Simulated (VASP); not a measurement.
VASP runs on AlB2 (AlB2 type) share one base input (PBE GGA, plane waves, VASP's PBE PAW potentials (set 64)) and change the settings named in each case.

### KPOINTS
```
K-points
0
G
  10 10 8
0 0 0
```

### INCAR
```
# general
SYSTEM  =  AlB2
PREC    =  Accurate
ENCUT   =  520
LREAL   =  .FALSE.
LASPH   =  .TRUE.

# electronic loop
EDIFF   =  1E-6
NELM    =  100
ALGO    =  Normal

# smearing
ISMEAR  =  1
SIGMA   =  0.1

# functional
GGA     =  PE

# ions
ISIF    =  2

# output
LWAVE   =  .FALSE.
LCHARG  =  .FALSE.
```

POSCAR:
```
AlB2
1
    1.5351000000    -2.6588710000     0.0000000000
    1.5351000000     2.6588710000     0.0000000000
    0.0000000000     0.0000000000     3.3252000000
Al B
1 2
Direct
  0.0000000000   0.0000000000   0.0000000000
  0.3333330000   0.6666670000   0.5000000000
  0.6666670000   0.3333330000   0.5000000000
```

POTCAR, in this order: Al B (PBE.64 set). Program: vasp_std.

| change | E(σ→0) (eV/atom) | pressure (GPa) | −TS (eV) | plane waves |
|---|---|---|---|---|
| base run | -5.7427 | -9.96 | -0.0008 | 745 |
| ENCUT = 250 | -5.7067 | -14.30 | -0.0010 | 254 |
| ENCUT = 300 | -5.7326 | -11.57 | -0.0009 | 339 |
| ENCUT = 450 | -5.7424 | -9.92 | -0.0008 | 600 |
| ENCUT = 500 | -5.7426 | -9.95 | -0.0008 | 708 |
| ENCUT = 600 | -5.7434 | -9.98 | -0.0008 | 922 |
| ENCUT = 650 | -5.7437 | -9.97 | -0.0008 | 1039 |
| ENCUT = 800 | -5.7440 | -9.93 | -0.0008 | 1408 |

Left out are runs that ran out of time, are held back, or changed the cell or the kind of run, fixed moments of cells without a moment, rows past the twelfth, gaps on odd meshes, pressures of charged cells and columns that move by less than the noise.

The compound is AlB2 in the AlB2 type structure. The cell is a generated guess, not a measured or relaxed one. It is too large, so the pressure stays near -10 GPa even at high cutoffs. The electron count is odd and the run is not spin-polarised, which forces a metal.
